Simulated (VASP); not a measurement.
A cell of HfN (rock salt) near equilibrium:

```
CELL_PARAMETERS angstrom
      0.00000     2.26717     2.26717
      2.26717     0.00000     2.26717
      2.26717     2.26717     0.00000
ATOMIC_POSITIONS crystal
  Hf 0.00000 0.00000 0.00000
  N  0.50000 0.50000 0.50000
```

Calculation: PBE GGA, VASP's PBE PAW potentials (set 64) (plane waves; VASP 6.6.1).

| run | ΔE (meV/atom) | σxx | σyy | σzz | largest shear component, with its sign (GPa) | largest force (eV/Å) |
|---|---|---|---|---|---|---|
| as it is | 0.0 | -0.07 | -0.07 | -0.07 | 0.00 | 0.000 |
| after one change | 39.7 | -17.10 | -6.78 | -17.10 | 0.00 | 0.000 |
Stress is in GPa, positive when the cell is compressed.

Question: Which change was made?
(A) biaxial strain of -3.0 % in the xz plane
(B) biaxial strain of +4.0 % in the xz plane
(C) biaxial strain of +1.5 % in the yz plane
(D) biaxial strain of +3.0 % in the xz plane

Answer: D, biaxial strain of +3.0 % in the xz plane

The compound is HfN in the rock salt structure. The electron count is odd and the run is not spin-polarised, which forces a metal.
